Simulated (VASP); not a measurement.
Input:

```
CELL_PARAMETERS angstrom
      0.00000     2.19072     2.19072
      2.19072     0.00000     2.19072
      2.19072     2.19072     0.00000
ATOMIC_POSITIONS crystal
  Be 0.25000 0.25000 0.25000
  Be 0.75000 0.75000 0.75000
  C  0.00000 0.00000 0.00000
```

These are PBE GGA with D3 dispersion (zero damping), VASP's PBE PAW potentials (set 64) (plane waves; VASP 6.6.1) values and carry that method's errors. Run with 520 eV cut-off, 9×9×9 Γ-centred mesh, Gaussian smearing of 0.050 eV, potentials Be C.

**Question.** Give the stress tensor in GPa (positive for a compressed cell).

**Answer.** 
```
-10.88    0.00    0.00
  0.00  -10.88    0.00
  0.00    0.00  -10.88
```
The pressure is its mean diagonal, -10.88 GPa.

The compound is Be2C in the antifluorite structure. This cell is one point of a volume scan, at 1.06 of the reference volume.
